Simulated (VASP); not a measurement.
VASP runs on Tm (space group P6_3/mmc) share one base input (PBE GGA, plane waves, VASP's PBE PAW potentials (set 64)) and change the settings named in each case.

File KPOINTS:
```
kpoints
0
G
 7 7 4
0 0 0
```

INCAR:
```
SYSTEM = Tm
PREC = Accurate
ENCUT = 300
EDIFF = 1E-6
NELM = 100
ALGO = Normal
LREAL = .FALSE.
LASPH = .TRUE.
ISMEAR = -1
SIGMA = 0.136
GGA = PE
LMAXMIX = 6
LWAVE = .FALSE.
LCHARG = .FALSE.
ISIF = 2
ISPIN = 2
MAGMOM = 2.0 2.0
LORBIT = 11
```

POSCAR:
```
Tm
11.148840
  0.1594594595  -0.2761918729   0.0000000000
  0.1594594595   0.2761918729   0.0000000000
  0.0000000000   0.0000000000   0.5000000000
Tm
2
Cartesian
  0.1594594595   0.0920641418   0.1250000000
  0.1594594595  -0.0920641418   0.3750000000
```

POTCAR, in this order: Tm (PBE.64 set). Program: vasp_std.

```tsv
change	E(σ→0) (eV/atom)	pressure (GPa)	−TS (eV)
base run	-3.9623	0.39	-0.8139
GGA = PS	-4.3283	-2.05	-0.9316
GGA_COMPAT = .FALSE., ISPIN removed, LNONCOLLINEAR = .TRUE., LSORBIT = .TRUE., MAGMOM = 0.0 0.0 2.0 0.0 0.0 2.0, program vasp_ncl	-5.1472	-0.44	-0.8231
KPOINTS 6×6×4 Γ-centred mesh	-3.9545	0.73	-0.8236
```
 Energies of different potentials or functionals have different zeros.  At 300 eV the pressure can carry a Pulay error. All runs are ferromagnetic with the 4f electrons in the valence and no Hubbard U. Plain GGAs put partly filled 4f bands at the Fermi level here, which makes −TS (per two-atom cell, Fermi–Dirac smearing) so large. Tm's real 4f shell is localized, so these energies and pressures show how the settings act, not how the metal behaves.

Left out are runs that ran out of time, are held back, or changed the cell or the kind of run, fixed moments of cells without a moment, rows past the twelfth, gaps on odd meshes, pressures of charged cells and columns that move by less than the noise.

The structure is a typed Tm crystal. The cell was not relaxed at this level, its lattice was scaled by up to 2.5 %.
